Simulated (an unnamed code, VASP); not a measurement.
## Cross-check of InGaP2 between VASP and the unnamed code

Aim: how closely do two programs agree when they are given the same cell, functional and k mesh? The cell is generated by rule, not measured, and may not be a known phase. The cell is taken from a series of runs on this material, whose earlier steps may have relaxed, scaled, displaced or heated it; both programs get it as it stands.

Main program and level: unnamed code; plane waves, with VASP 6.6.1 beside it; LDA.

The structure was built from a prototype and need not be the compound's stable phase.

### Step 1. The structure

The structure is tetragonal, space group P-4m2 (No. 115). The conventional cell has a = 3.956 Å, b = 3.956 Å, c = 33.846 Å, α = 90.00°, β = 90.00°, γ = 90.00°. Ga has 4 P at 2.36 to 2.37 Å nearest. Nearest to Ga lie 4 P at 2.37 Å. Ga has 4 P at 2.37 Å nearest. P has 4 Ga at 2.37 Å nearest. Nearest to P lie 4 Ga at 2.37 Å. P has 4 Ga at 2.37 Å nearest. Farther neighbours are not listed.

### Step 2. VASP: relaxation of cell and atoms, LDA

The relaxed volume is the usual yardstick between codes: in a stiff, nearly cubic crystal its relative difference is about their pressure difference at one cell divided by the bulk modulus.

Lines of VASP's logs that name or quote its potential files are left out.

INCAR reads:

```
SYSTEM = InGaP2
PREC = Accurate
ENCUT = 500
EDIFF = 1E-07
NELM = 120
ISMEAR = 0
SIGMA = 0.01
LREAL = .FALSE.
ALGO = Normal
GGA = CA
NBANDS = 133
LORBIT = 11
LWAVE = .FALSE.
LCHARG = .FALSE.
ISIF = 3
IBRION = 2
NSW = 80
EDIFFG = -0.005
LASPH = .TRUE.
GGA_COMPAT = .FALSE.
NELMIN = 4
EFERMI = MIDGAP
KPAR = 4
```

POSCAR reads:

```
InGaP2
1.0
    3.9560950000      0.0000000000      0.0000000000
    0.0000000000      3.9560950000      0.0000000000
    0.0000000000      0.0000000000     33.8463720000
Ga P In
6 12 6
Direct
    0.0000000000      0.0000000000      0.0161276960
    0.4999998736      0.4999998736      0.0930427048
    0.0000000000      0.0000000000      0.1699068662
    0.4999998736      0.4999998736      0.2467598004
    0.0000000000      0.0000000000      0.3236239618
    0.4999998736      0.4999998736      0.4005389706
    0.4999998736      0.0000000000      0.0546160457
    0.0000000000      0.4999998736      0.1314843139
    0.4999998736      0.0000000000      0.2083333186
    0.0000000000      0.4999998736      0.2851823528
    0.4999998736      0.0000000000      0.3620506210
    0.0000000000      0.4999998736      0.4386105548
    0.4999998736      0.0000000000      0.5287085127
    0.0000000000      0.4999998736      0.6185169861
    0.4999998736      0.0000000000      0.7083333186
    0.0000000000      0.4999998736      0.7981496806
    0.4999998736      0.0000000000      0.8879581244
    0.0000000000      0.4999998736      0.9780561119
    0.0000000000      0.0000000000      0.4838513268
    0.4999998736      0.4999998736      0.5736135914
    0.0000000000      0.0000000000      0.6634268512
    0.4999998736      0.4999998736      0.7532397859
    0.0000000000      0.0000000000      0.8430530752
    0.4999998736      0.4999998736      0.9328153399
```

KPOINTS reads:

```
Automatic mesh
0
Gamma
8 8 1
0 0 0
```

Potentials, in the order of the species: Ga_d, P and In_d (LDA family, release 64).

Command:

```bash
> mpirun -np 4 vasp_std
```

Numbers of over 12 decimals in the logs are rounded to 6 here.

Output:

```text
[banner, memory and clock lines left out]
running    4 mpi-ranks, on    1 nodes
 distrk:  each k-point on    1 cores,    4 groups
 distr:  one band on    1 cores,    1 groups

 POSCAR found type information on POSCAR GaP In
 POSCAR found :  3 types and      24 ions
|                                                                             |
|               ----> ADVICE to this user running VASP <----                  |
|                                                                             |
|     You have a (more or less) 'large supercell' and for larger cells it     |
|     might be more efficient to use real-space projection operators.         |
|     Therefore, try LREAL= Auto in the INCAR file.                           |
|     Mind: For very accurate calculation, you might also keep the            |
|     reciprocal projection scheme (i.e. LREAL=.FALSE.).                      |
|                                                                             |

 LDA part: xc-table for (Slater(with rela. corr.)+CA(PZ))
 , standard interpolation
 POSCAR, INCAR and KPOINTS ok, starting setup
 FFT: planning ... GRIDC
 FFT: planning ... GRID_SOFT
 FFT: planning ... GRID
 WAVECAR not read
 entering main loop
       N       E                     dE             d eps       ncg     rms          rms(c)
DAV:   1     0.252114848107E+04    0.25211E+04   -0.86639E+04  4134   0.212E+03
DAV:   2     0.477744621609E+03   -0.20434E+04   -0.19686E+04  3998   0.619E+02
DAV:   3    -0.596838292034E+02   -0.53743E+03   -0.50510E+03  4625   0.254E+02
DAV:   4    -0.120474652389E+03   -0.60791E+02   -0.59227E+02  4855   0.816E+01
DAV:   5    -0.124732414918E+03   -0.42578E+01   -0.42172E+01  5988   0.218E+01    0.213E+01
DAV:   6    -0.120710948838E+03    0.40215E+01   -0.81152E+00  5492   0.170E+01    0.110E+01
DAV:   7    -0.120238621551E+03    0.47233E+00   -0.43925E+00  5836   0.576E+00    0.335E+00
DAV:   8    -0.120192951567E+03    0.45670E-01   -0.10265E+00  5412   0.580E+00    0.190E+00
DAV:   9    -0.120179671727E+03    0.13280E-01   -0.74399E-02  5180   0.210E+00    0.111E+00
DAV:  10    -0.120171856695E+03    0.78150E-02   -0.30924E-02  5940   0.140E+00    0.584E-01
DAV:  11    -0.120171937998E+03   -0.81303E-04   -0.95201E-03  5628   0.744E-01    0.193E-01
DAV:  12    -0.120172207408E+03   -0.26941E-03   -0.31009E-03  5076   0.247E-01    0.173E-01
DAV:  13    -0.120172191307E+03    0.16100E-04   -0.28375E-04  6580   0.150E-01    0.128E-01
DAV:  14    -0.120172190895E+03    0.41212E-06   -0.14281E-04  6204   0.812E-02    0.541E-02
DAV:  15    -0.120172188026E+03    0.28686E-05   -0.78014E-05  5756   0.125E-01    0.871E-03
DAV:  16    -0.120172192106E+03   -0.40792E-05   -0.40267E-05  5404   0.274E-02    0.184E-02
DAV:  17    -0.120172191619E+03    0.48663E-06   -0.60083E-06  4100   0.191E-02    0.603E-03
DAV:  18    -0.120172191640E+03   -0.20682E-07   -0.24540E-06  4444   0.198E-02    0.116E-02
DAV:  19    -0.120172191467E+03    0.17224E-06   -0.10767E-06  3716   0.184E-02    0.461E-03
DAV:  20    -0.120172191499E+03   -0.31476E-07   -0.32686E-07  3092   0.407E-03
   1 F= -.12017219E+03 E0= -.12017219E+03  d E =-.120172E+03
 curvature:   0.00 expect dE= 0.000E+00 dE for cont linesearch  0.000E+00
 trial: gam= 0.00000 g(F)=  0.315E-06 g(S)=  0.183E-03 ort = 0.000E+00 (trialstep = 0.100E+01)
 search vector abs. value=  0.184E-03
 bond charge predicted
       N       E                     dE             d eps       ncg     rms          rms(c)
DAV:   1    -0.120174320094E+03   -0.21286E-02   -0.42774E-02  5644   0.151E+00    0.281E-01
DAV:   2    -0.120172653414E+03    0.16667E-02   -0.40700E-03  5668   0.535E-01    0.115E-01
DAV:   3    -0.120172292961E+03    0.36045E-03   -0.90289E-04  5828   0.223E-01    0.395E-02
DAV:   4    -0.120172283697E+03    0.92632E-05   -0.73558E-05  4412   0.394E-02    0.343E-02
DAV:   5    -0.120172275214E+03    0.84830E-05   -0.51718E-06  5572   0.113E-02    0.281E-02
DAV:   6    -0.120172265892E+03    0.93226E-05   -0.48594E-06  4980   0.154E-02    0.168E-02
DAV:   7    -0.120172265639E+03    0.25312E-06   -0.15715E-06  4836   0.115E-02    0.873E-03
DAV:   8    -0.120172265669E+03   -0.30042E-07   -0.24712E-07  2964   0.242E-03
   2 F= -.12017227E+03 E0= -.12017227E+03  d E =-.741698E-04
 trial-energy change:   -0.000074  1 .order   -0.000053   -0.000184    0.000078
 step:   0.7844(harm=  0.7008)  dis= 0.00006  next Energy=  -120.172274 (dE=-0.824E-04)
 reached required accuracy - stopping structural energy minimisation
```

OUTCAR, selected parts (step 2):

```text
ion  position               nearest neighbor table
   1  0.000  0.000  0.016-  18 2.36  18 2.36   7 2.37   7 2.37
   2  0.500  0.500  0.093-   7 2.37   7 2.37   8 2.37   8 2.37
   3  0.000  0.000  0.170-   8 2.37   8 2.37   9 2.37   9 2.37
   4  0.500  0.500  0.247-  10 2.37  10 2.37   9 2.37   9 2.37
   5  0.000  0.000  0.324-  11 2.37  11 2.37  10 2.37  10 2.37
   6  0.500  0.500  0.401-  12 2.36  12 2.36  11 2.37  11 2.37
   7  0.500  0.000  0.055-   2 2.37   2 2.37   1 2.37   1 2.37
   8  0.000  0.500  0.131-   3 2.37   3 2.37   2 2.37   2 2.37
   9  0.500  0.000  0.208-   3 2.37   4 2.37   3 2.37   4 2.37
  10  0.000  0.500  0.285-   4 2.37   4 2.37   5 2.37   5 2.37
  11  0.500  0.000  0.362-   5 2.37   5 2.37   6 2.37   6 2.37
  12  0.000  0.500  0.439-   6 2.36   6 2.36  19 2.50  19 2.50
  13  0.500  0.000  0.529-  19 2.49  19 2.49  20 2.49  20 2.49
  14  0.000  0.500  0.619-  20 2.49  20 2.49  21 2.49  21 2.49
  15  0.500  0.000  0.708-  22 2.49  21 2.49  22 2.49  21 2.49
  16  0.000  0.500  0.798-  23 2.49  23 2.49  22 2.49  22 2.49
  17  0.500  0.000  0.888-  24 2.49  24 2.49  23 2.49  23 2.49
  18  0.000  0.500  0.978-   1 2.36   1 2.36  24 2.50  24 2.50
  19  0.000  0.000  0.484-  13 2.49  13 2.49  12 2.50  12 2.50
  20  0.500  0.500  0.574-  14 2.49  14 2.49  13 2.49  13 2.49
  21  0.000  0.000  0.663-  15 2.49  15 2.49  14 2.49  14 2.49
  22  0.500  0.500  0.753-  15 2.49  15 2.49  16 2.49  16 2.49
  23  0.000  0.000  0.843-  16 2.49  16 2.49  17 2.49  17 2.49
  24  0.500  0.500  0.933-  17 2.49  17 2.49  18 2.50  18 2.50

  LATTYP: Found a simple tetragonal cell.
 ALAT       =     3.9560950000
 C/A-ratio  =     8.5555003103

 Subroutine GETGRP returns: Found  8 space group operations
 (whereof  4 operations were pure point group operations)

The static configuration has the point symmetry C_2v.
 The point group associated with its full space group is D_2d.

 Found     15 irreducible k-points:

   k-points           NKPTS =     15   k-points in BZ     NKDIM =     15   number of bands    NBANDS=    133

   dimension x,y,z NGX =    30 NGY =   30 NGZ =  250
   dimension x,y,z NGXF=    60 NGYF=   60 NGZF=  500

   ENCUT  =  500.0 eV  36.75 Ry    6.06 a.u.   7.21  7.21 61.71*2*pi/ulx,y,z

   NELECT =     216.0000    total number of electrons

 k-points in reciprocal lattice and weights: Automatic mesh
   0.00000000  0.00000000  0.00000000       0.016
   0.12500000  0.00000000  0.00000000       0.062
   0.25000000  0.00000000  0.00000000       0.062
   0.37500000  0.00000000  0.00000000       0.062
   0.50000000  0.00000000  0.00000000       0.031
   0.12500000  0.12500000  0.00000000       0.062
   0.25000000  0.12500000  0.00000000       0.125
   0.37500000  0.12500000  0.00000000       0.125
   0.50000000  0.12500000  0.00000000       0.062
[...]
0.50000000  0.37500000  0.00000000       0.062
   0.50000000  0.50000000  0.00000000       0.016

 average (electrostatic) potential at core
       1 -66.0698       2 -66.0526       3 -66.0543       4 -66.0543       5 -66.0526
       6 -66.0699       7 -84.1153       8 -84.1183       9 -84.1181      10 -84.1184
      11 -84.1154      12 -84.0174      13 -83.9155      14 -83.9122      15 -83.9120
      16 -83.9121      17 -83.9154      18 -84.0173      19 -95.1752      20 -95.1809
      21 -95.1801      22 -95.1801      23 -95.1808      24 -95.1750

 E-fermi :   5.6678

 k-point     1 :       0.0000    0.0000    0.0000
  band No.  band energies     occupation
    ...
    104       4.8836      2.00000
    105       4.8836      2.00000
    106       5.0346      2.00000
    107       5.2059      2.00000
    108       5.2060      2.00000
    109       6.1296      0.00000
    110       6.1504      0.00000
    111       6.1804      0.00000
    112       6.4372      0.00000
    113       6.4887      0.00000
    ...

 k-point     2 :       0.1250    0.0000    0.0000
  band No.  band energies     occupation
    ...
    104       4.6754      2.00000
    105       4.8301      2.00000
    106       4.8685      2.00000
    107       4.9305      2.00000
    108       5.1652      2.00000
    109       6.4152      0.00000
    110       6.6044      0.00000
    111       6.8620      0.00000
    112       6.8775      0.00000
    113       7.0981      0.00000
    ...

 k-point     3 :       0.2500    0.0000    0.0000
  band No.  band energies     occupation
    ...
    104       4.3449      2.00000
    105       4.4161      2.00000
    106       4.5448      2.00000
    107       4.7965      2.00000
    108       5.0285      2.00000
    109       6.7537      0.00000
    110       6.8836      0.00000
    111       6.9580      0.00000
    112       7.0546      0.00000
    113       7.0629      0.00000
    ...

  Total       -0.0747116     -0.0747116     -0.0750317      0.0000000      0.0000000      0.0000000
  in kB       -0.2257341     -0.2257341     -0.2267011      0.0000000      0.0000000      0.0000000
  external PRESSURE =      -0.2260564 kB  Pullay stress =       0.0000000 kB

  energy-cutoff  :      500.00
  volume of cell :      530.28
      direct lattice vectors                 reciprocal lattice vectors
     3.957455917  0.000000000  0.000000000     0.252687590  0.000000000  0.000000000
     0.000000000  3.957455917  0.000000000     0.000000000  0.252687590  0.000000000
     0.000000000  0.000000000 33.858650551     0.000000000  0.000000000  0.029534550

 POSITION                                       TOTAL-FORCE (eV/Angst)
 -----------------------------------------------------------------------------------
      0.00000      0.00000      0.54607         0.000000      0.000000     -0.000510
      1.97873      1.97873      3.15029         0.000000      0.000000      0.000052
      0.00000      0.00000      5.75281         0.000000      0.000000     -0.000017
      1.97873      1.97873      8.35496         0.000000      0.000000      0.000017
      0.00000      0.00000     10.95748         0.000000      0.000000     -0.000052
      1.97873      1.97873     13.56170         0.000000      0.000000      0.000510
      1.97873      0.00000      1.84923         0.000000      0.000000     -0.000046
      0.00000      1.97873      4.45188         0.000000      0.000000     -0.000072
      1.97873      0.00000      7.05389         0.000000      0.000000     -0.000000
      0.00000      1.97873      9.65589         0.000000      0.000000      0.000072
      1.97873      0.00000     12.25855         0.000000      0.000000      0.000046
      0.00000      1.97873     14.85084         0.000000      0.000000      0.001694
      1.97873      0.00000     17.90136         0.000000      0.000000     -0.000145
      0.00000      1.97873     20.94215         0.000000      0.000000     -0.000140
      1.97873      0.00000     23.98321         0.000000      0.000000     -0.000000
      0.00000      1.97873     27.02427         0.000000      0.000000      0.000140
      1.97873      0.00000     30.06506         0.000000      0.000000      0.000145
      0.00000      1.97873     33.11558         0.000000      0.000000     -0.001694
      0.00000      0.00000     16.38254         0.000000      0.000000      0.000466
      1.97873      1.97873     19.42176         0.000000      0.000000     -0.000062
      0.00000      0.00000     22.46273         0.000000      0.000000     -0.000014
      1.97873      1.97873     25.50369         0.000000      0.000000      0.000014
      0.00000      0.00000     28.54466         0.000000      0.000000      0.000062
      1.97873      1.97873     31.58388         0.000000      0.000000     -0.000466
 -----------------------------------------------------------------------------------
    total drift:                                0.001679      0.001678     -0.002063

  FREE ENERGIE OF THE ION-ELECTRON SYSTEM (eV)
  ---------------------------------------------------
  free  energy   TOTEN  =      -120.1722656687 eV

  energy  without entropy=     -120.1722656687  energy(sigma->0) =     -120.17226567

 reached required accuracy - stopping structural energy minimisation

 total charge
# of ion       s       p       d       tot
------------------------------------------
    1        0.874   0.843  10.011  11.728
    2        0.875   0.846  10.008  11.730
    3        0.875   0.846  10.009  11.730
    4        0.875   0.846  10.009  11.730
    5        0.875   0.846  10.008  11.730
    6        0.874   0.843  10.011  11.728
    7        1.027   1.505   0.000   2.532
    8        1.026   1.506   0.000   2.532
    9        1.026   1.506   0.000   2.532
   10        1.026   1.506   0.000   2.532
   11        1.027   1.505   0.000   2.532
   12        1.029   1.511   0.000   2.540
   13        1.032   1.515   0.000   2.547
   14        1.032   1.515   0.000   2.547
   15        1.032   1.515   0.000   2.547
   16        1.032   1.515   0.000   2.547
   17        1.032   1.515   0.000   2.547
   18        1.029   1.511   0.000   2.540
   19        0.850   0.841   9.903  11.594
   20        0.850   0.837   9.905  11.592
   21        0.849   0.837   9.905  11.592
   22        0.849   0.837   9.905  11.592
   23        0.850   0.837   9.905  11.592
   24        0.850   0.841   9.903  11.594
--------------------------------------------------
tot         22.699  28.228 119.480 170.407

[... 3 further parts left out ...]
```

The run keeps the 8 symmetry operations of its start, so it cannot find a distortion of lower symmetry.

(Continued in part 2 of 2.)

[Lines on the potential files, build, host, timing and source positions are cut from VASP's logs without a mark.]

[Logs are printed without paths, hosts, clocks, repeated set-up lines and the standing remarks that a program may print on its own settings, such as how far it seeks lower states.]

[Hosts, paths, dates, database ids (printed as entryN), source tags and the programs' standing remarks are cut or masked in the printed files.]

[VASP runs that did not converge can be left out without a line of their own.]
